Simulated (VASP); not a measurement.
TaPbO4, 12 atoms in the cell. It takes space group P2 (No. 3, monoclinic). The conventional cell has a = 5.201 Å, b = 6.017 Å, c = 5.391 Å, α = 90.00°, β = 92.53°, γ = 90.00°. Ta (site symmetry 2) has 4 O at 1.89 to 1.95 Å as nearest neighbours. Around Ta (site symmetry 2) lie 6 O at 1.91 to 2.09 Å. Pb (site symmetry 2) is surrounded by 6 O at 2.41 to 2.60 Å. Pb (site symmetry 2) has 6 O at 2.23 to 2.31 Å as nearest neighbours. Around O (site symmetry 1) lie 1 Ta at 1.89 Å. O (site symmetry 1) is surrounded by 2 Ta at 1.95 to 2.06 Å. O (site symmetry 1) is surrounded by 1 Ta at 1.91 Å. O (site symmetry 1) has 2 Ta at 2.09 to 2.28 Å and 1 Pb at 2.23 Å as nearest neighbours. The cell was built by a generator and needn't be a form met in nature.

```yaml
Program: VASP 6.6.1
Task: relaxation of cell and atoms
Functional: PBE
Potentials_or_basis: VASP PAW PBE potentials, release 64 (Ta_pv, Pb_d, O)
Cutoff: 520 eV
k_mesh: 6 × 6 × 6
Occupations: gaussian, width 0.1 eV
Spin: no spin polarisation
Svx: parent c14, via cs
Further_INCAR_settings: ALGO = Normal; EDIFF = 1e-06; IBRION = 2; EDIFFG = -0.01; NSW = 90; ISIF = 3
```

Potentials or basis: VASP PAW PBE potentials, release 64 (Ta_pv, Pb_d, O).

Run with:

```sh
$ cat potpaw_PBE.64/Ta_pv/POTCAR potpaw_PBE.64/Pb_d/POTCAR potpaw_PBE.64/O/POTCAR > POTCAR
$ mpirun -np 8 vasp_std > vasp.out
```

Hardware: 8 MPI ranks on Intel(R) Xeon(R) Platinum 8488C (Sapphire Rapids) (shared host).

How long does it take, and how much memory?

Run time: 8.9 min on 8 MPI ranks on Intel(R) Xeon(R) Platinum 8488C (Sapphire Rapids) (shared host), peak memory 0.76 GiB a rank. Counts: scf iterations 56, k points 80, ion steps 10.
